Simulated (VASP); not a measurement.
Method: PBEsol GGA, VASP's PBE PAW potentials (set 64) (plane waves; VASP).

The input files of a VASP run:

### KPOINTS
```
Regular mesh
0
Gamma
  14 14 8
```

INCAR:
```
! general
SYSTEM  = Zr
PREC    = Accurate
ENCUT   = 500
LREAL   = .False.
LASPH   = .True.

! electronic loop
EDIFF   = 1E-6
NELM    = 100
ALGO    = Normal
LMAXMIX = 4

! smearing
ISMEAR  = 1
SIGMA   = 0.1

! functional
GGA     = PS

! ions
IBRION  = 2
NSW     = 40
ISIF    = 3
EDIFFG  = -0.02
PSTRESS = 300

! output
LWAVE   = .False.
LCHARG  = .False.
```

File POSCAR:
```
Zr
1
    1.4920760102    -2.5843513059     0.0000000000
    1.4920760102     2.5843513059    -0.0000000000
   -0.0000000000    -0.0000000000     4.9599298083
Zr
2
Direct
  0.3333330000   0.6666670000   0.2500000000
  0.6666670000   0.3333330000   0.7500000000
```

POTCAR, in this order: Zr_sv (PBE.64 set). Program: vasp_std.

Output of the run:

**OSZICAR**
```
       N       E                     dE             d eps       ncg     rms          rms(c)
DAV:   1     0.213116358462E+03    0.21312E+03   -0.13572E+04  3848   0.148E+03
DAV:   2    -0.389931226721E+01   -0.21702E+03   -0.21506E+03  4752   0.417E+02
DAV:   3    -0.180860875033E+02   -0.14187E+02   -0.14006E+02  7256   0.788E+01
DAV:   4    -0.183273345055E+02   -0.24125E+00   -0.24123E+00  4200   0.114E+01
DAV:   5    -0.183329571755E+02   -0.56227E-02   -0.56224E-02  5808   0.125E+00    0.219E+01
DAV:   6    -0.178548146957E+02    0.47814E+00   -0.74622E-01  4000   0.815E+00    0.967E+00
DAV:   7    -0.177778301366E+02    0.76985E-01   -0.58052E-01  5704   0.617E+00    0.120E+00
DAV:   8    -0.177852556676E+02   -0.74255E-02   -0.52826E-02  4840   0.213E+00    0.209E-01
DAV:   9    -0.177851413266E+02    0.11434E-03   -0.11375E-03  4600   0.357E-01    0.506E-02
DAV:  10    -0.177851006653E+02    0.40661E-04   -0.46819E-05  5168   0.772E-02    0.171E-02
DAV:  11    -0.177851027304E+02   -0.20650E-05   -0.76304E-06  4304   0.329E-02    0.564E-03
DAV:  12    -0.177851018419E+02    0.88841E-06   -0.47325E-07  2624   0.772E-03
   1 F= -.10622700E+02 E0= -.10622725E+02  d E =-.106227E+02
       N       E                     dE             d eps       ncg     rms          rms(c)
DAV:   1    -0.229069110953E+02   -0.51218E+01   -0.21256E+02  4456   0.154E+02    0.386E+01
DAV:   2    -0.170704723451E+02    0.58364E+01   -0.14562E+01  3968   0.382E+01    0.845E+00
DAV:   3    -0.160668838783E+02    0.10036E+01   -0.61322E+00  5712   0.197E+01    0.662E+00
DAV:   4    -0.162533727589E+02   -0.18649E+00   -0.56826E-01  5048   0.350E+00    0.263E+00
DAV:   5    -0.163780696675E+02   -0.12470E+00   -0.53837E-01  5680   0.420E+00    0.772E-01
DAV:   6    -0.163749326954E+02    0.31370E-02   -0.17193E-02  5832   0.107E+00    0.285E-01
DAV:   7    -0.163754258472E+02   -0.49315E-03   -0.15156E-03  4664   0.408E-01    0.309E-02
DAV:   8    -0.163754087097E+02    0.17138E-04   -0.39700E-05  5144   0.577E-02    0.124E-02
DAV:   9    -0.163754298947E+02   -0.21185E-04   -0.29544E-05  5784   0.364E-02    0.118E-03
DAV:  10    -0.163754301882E+02   -0.29349E-06   -0.47736E-07  2368   0.637E-03
   2 F= -.10380488E+02 E0= -.10380838E+02  d E =0.242212E+00
       N       E                     dE             d eps       ncg     rms          rms(c)
DAV:   1    -0.199270847136E+02   -0.35517E+01   -0.92787E+01  4240   0.107E+02    0.194E+01
DAV:   2    -0.179948680218E+02    0.19322E+01   -0.98123E+00  4848   0.296E+01    0.743E+00
DAV:   3    -0.173042724743E+02    0.69060E+00   -0.38994E+00  5736   0.159E+01    0.362E+00
DAV:   4    -0.173877462198E+02   -0.83474E-01   -0.29521E-01  4640   0.343E+00    0.154E+00
DAV:   5    -0.174615347239E+02   -0.73789E-01   -0.16970E-01  6248   0.251E+00    0.737E-01
DAV:   6    -0.174653170360E+02   -0.37823E-02   -0.69445E-03  4472   0.730E-01    0.110E-01
DAV:   7    -0.174656648392E+02   -0.34780E-03   -0.59637E-04  5576   0.156E-01    0.658E-02
DAV:   8    -0.174657511661E+02   -0.86327E-04   -0.98807E-05  5424   0.896E-02    0.930E-03
DAV:   9    -0.174657518161E+02   -0.64996E-06   -0.38831E-06  3704   0.150E-02
   3 F= -.10692419E+02 E0= -.10692363E+02  d E =-.697190E-01
       N       E                     dE             d eps       ncg     rms          rms(c)
DAV:   1    -0.174511623450E+02    0.14589E-01   -0.35208E-02  4472   0.204E+00    0.413E-01
DAV:   2    -0.174502937159E+02    0.86863E-03   -0.31538E-03  4512   0.548E-01    0.121E-01
DAV:   3    -0.174500773784E+02    0.21634E-03   -0.11593E-03  5768   0.272E-01    0.712E-02
DAV:   4    -0.174501130394E+02   -0.35661E-04   -0.10857E-04  4664   0.498E-02    0.293E-02
DAV:   5    -0.174501423233E+02   -0.29284E-04   -0.82878E-05  5840   0.543E-02    0.123E-02
DAV:   6    -0.174501435048E+02   -0.11815E-05   -0.30561E-06  3072   0.153E-02    0.315E-03
DAV:   7    -0.174501438610E+02   -0.35625E-06   -0.21663E-07  2056   0.606E-03
   4 F= -.10692556E+02 E0= -.10692508E+02  d E =-.698562E-01
       N       E                     dE             d eps       ncg     rms          rms(c)
DAV:   1    -0.174424510673E+02    0.76924E-02   -0.89970E-03  4472   0.103E+00    0.208E-01
DAV:   2    -0.174422280201E+02    0.22305E-03   -0.79752E-04  4528   0.277E-01    0.607E-02
DAV:   3    -0.174421725427E+02    0.55477E-04   -0.29645E-04  5760   0.138E-01    0.360E-02
DAV:   4    -0.174421826896E+02   -0.10147E-04   -0.27897E-05  4416   0.254E-02    0.149E-02
DAV:   5    -0.174421916444E+02   -0.89548E-05   -0.21721E-05  5784   0.283E-02    0.634E-03
DAV:   6    -0.174421921701E+02   -0.52572E-06   -0.75308E-07  2248   0.804E-03
   5 F= -.10692541E+02 E0= -.10692498E+02  d E =-.698412E-01
       N       E                     dE             d eps       ncg     rms          rms(c)
DAV:   1    -0.174468855018E+02   -0.46939E-02   -0.68079E-01  3888   0.786E+00    0.628E-01
DAV:   2    -0.174381712092E+02    0.87143E-02   -0.21179E-02  4344   0.119E+00    0.283E-01
DAV:   3    -0.174356303993E+02    0.25408E-02   -0.96799E-03  4952   0.742E-01    0.622E-02
DAV:   4    -0.174356591555E+02   -0.28756E-04   -0.17540E-04  4976   0.120E-01    0.294E-02
DAV:   5    -0.174356657403E+02   -0.65848E-05   -0.18270E-05  5040   0.345E-02    0.759E-03
DAV:   6    -0.174356657929E+02   -0.52575E-07   -0.29772E-07  2368   0.549E-03
   6 F= -.10694693E+02 E0= -.10694665E+02  d E =-.215220E-02
       N       E                     dE             d eps       ncg     rms          rms(c)
DAV:   1    -0.174372184903E+02   -0.15528E-02   -0.52465E-01  3888   0.690E+00    0.557E-01
DAV:   2    -0.174304248708E+02    0.67936E-02   -0.16483E-02  4328   0.105E+00    0.250E-01
DAV:   3    -0.174284576738E+02    0.19672E-02   -0.75379E-03  4944   0.653E-01    0.555E-02
DAV:   4    -0.174284806710E+02   -0.22997E-04   -0.14056E-04  4944   0.106E-01    0.262E-02
DAV:   5    -0.174284861702E+02   -0.54993E-05   -0.15811E-05  5096   0.313E-02    0.667E-03
DAV:   6    -0.174284862044E+02   -0.34130E-07   -0.25320E-07  2304   0.504E-03
   7 F= -.10695446E+02 E0= -.10695465E+02  d E =-.290471E-02
       N       E                     dE             d eps       ncg     rms          rms(c)
DAV:   1    -0.174271578318E+02    0.13283E-02   -0.25314E-02  3888   0.151E+00    0.123E-01
DAV:   2    -0.174268308542E+02    0.32698E-03   -0.79426E-04  4304   0.231E-01    0.548E-02
DAV:   3    -0.174267364375E+02    0.94417E-04   -0.35990E-04  4936   0.143E-01    0.124E-02
DAV:   4    -0.174267379595E+02   -0.15220E-05   -0.66921E-06  4584   0.232E-02    0.575E-03
DAV:   5    -0.174267385257E+02   -0.56618E-06   -0.71590E-07  2216   0.731E-03
   8 F= -.10695478E+02 E0= -.10695504E+02  d E =-.293704E-02
       N       E                     dE             d eps       ncg     rms          rms(c)
DAV:   1    -0.174263322566E+02    0.40570E-03   -0.14695E-03  3864   0.365E-01    0.295E-02
DAV:   2    -0.174263134856E+02    0.18771E-04   -0.45990E-05  4336   0.555E-02    0.131E-02
DAV:   3    -0.174263080640E+02    0.54215E-05   -0.20644E-05  4936   0.341E-02    0.300E-03
DAV:   4    -0.174263082435E+02   -0.17951E-06   -0.32659E-07  2144   0.557E-03
   9 F= -.10695479E+02 E0= -.10695506E+02  d E =-.293817E-02
       N       E                     dE             d eps       ncg     rms          rms(c)
DAV:   1    -0.174259329307E+02    0.37513E-03   -0.12180E-03  3888   0.333E-01    0.271E-02
DAV:   2    -0.174259170541E+02    0.15877E-04   -0.38219E-05  4320   0.506E-02    0.120E-02
DAV:   3    -0.174259124615E+02    0.45926E-05   -0.17246E-05  4936   0.313E-02    0.270E-03
DAV:   4    -0.174259126190E+02   -0.15746E-06   -0.28265E-07  2104   0.510E-03
  10 F= -.10695478E+02 E0= -.10695506E+02  d E =-.293707E-02
```

OUTCAR:
```
------------------------ aborting loop because EDIFF is reached ----------------------------------------
  FORCE on cell =-STRESS in cart. coord.  units (eV):
  Direction    XX          YY          ZZ          XY          YZ          ZX
  --------------------------------------------------------------------------------------
  Total        6.7661735      6.7661721      6.7684842      0.0000000     -0.0000000      0.0000000
  in kB      301.5930154    301.5929533    301.6960112      0.0000000     -0.0000000      0.0000000
  external PRESSURE =       1.6273266 kB  Pullay stress =     300.0000000 kB
  volume of cell :       35.94
      direct lattice vectors                 reciprocal lattice vectors
     1.451529525 -2.514122627 -0.000000000     0.344464230 -0.198876536  0.000000000
     1.451529525  2.514122627  0.000000000     0.344464230  0.198876536  0.000000000
    -0.000000000 -0.000000000  4.924817102     0.000000000 -0.000000000  0.203053226
 POSITION                                       TOTAL-FORCE (eV/Angst)
 -----------------------------------------------------------------------------------
      1.45153      0.83804      1.23120         0.000000     -0.000000      0.000000
      1.45153     -0.83804      3.69361        -0.000000      0.000000     -0.000000
 -----------------------------------------------------------------------------------
    total drift:                                0.000000      0.001044     -0.000015
  FREE ENERGIE OF THE ION-ELECTRON SYSTEM (eV)
  ---------------------------------------------------
  free  energy   TOTEN  =       -17.4259126190 eV

  energy  without entropy=      -17.4259974757  energy(sigma->0) =      -17.42594090
  enthalpy is  TOTEN    =       -10.6954780737 eV   P V=        6.7304345453

 reached required accuracy - stopping structural energy minimisation
```
(Selected blocks of OUTCAR.)

**CONTCAR**
```
Zr
   1.00000000000000
     1.4515295248288820   -2.5141226271599733   -0.0000000000000000
     1.4515295248288820    2.5141226271599733    0.0000000000000000
    -0.0000000000000000   -0.0000000000000000    4.9248171019404738
  Zr
     2
Direct
     0.3333330000000032    0.6666669999999968    0.2500000000000000
     0.6666669999999968    0.3333330000000032    0.7500000000000000
```

**OUTCAR**
```
 val. band max:       11.9888001777   @ k =   0.2143   0.0000   0.2500

 cond. band min:      12.0215148256   @ k =   0.0714   0.0714   0.2500


 Fermi energy:        12.0092549574

 k-point     1 :       0.0000    0.0000    0.0000
  band No.  band energies     occupation
      1     -36.3542      2.00000
      2     -36.0078      2.00000
      3     -15.3790      2.00000
      4     -13.4701      2.00000
      5     -13.4701      2.00000
      6     -13.3992      2.00000
      7     -13.2548      2.00000
      8     -13.2547      2.00000
      9       6.1292      2.00000
     10       8.3382      2.00000
     11      12.3996     -0.00000
     12      13.0123     -0.00000
     13      13.0123     -0.00000
     14      13.8030     -0.00000
     15      13.8031     -0.00000
     16      14.0011     -0.00000

 k-point     2 :       0.0714    0.0000    0.0000
  band No.  band energies     occupation
      1     -36.3361      2.00000
      2     -35.9969      2.00000
      3     -15.3450      2.00000
      4     -13.5681      2.00000
      5     -13.4983      2.00000
      6     -13.4075      2.00000
      7     -13.3538      2.00000
      8     -13.2687      2.00000
      9       6.3347      2.00000
     10       8.5409      2.00000
     11      12.2427     -0.00470
     12      13.0490     -0.00000
     13      13.2067     -0.00000
     14      13.5296     -0.00000
     15      13.6052     -0.00000
     16      13.9909     -0.00000

 k-point     3 :       0.1429    0.0000    0.0000
  band No.  band energies     occupation
      1     -36.2846      2.00000
      2     -35.9667      2.00000
      3     -15.2462      2.00000
      4     -13.8389      2.00000
      5     -13.6221      2.00000
      6     -13.5744      2.00000
      7     -13.4340      2.00000
      8     -13.3097      2.00000
      9       6.9010      2.00000
     10       9.0567      2.00000
     11      11.7733      2.00424
     12      12.4738     -0.00000
     13      12.9953     -0.00000
...
```

Energy and stress use the plane-wave basis of the starting cell.

The crystal is elemental Zr in the hcp structure. This run relaxes it under an external pressure of 30 GPa, where hcp isn't the stable phase: on compression, zirconium turns to the ω phase and then to bcc. Symmetry was kept, so distortions that lower it aren't found.
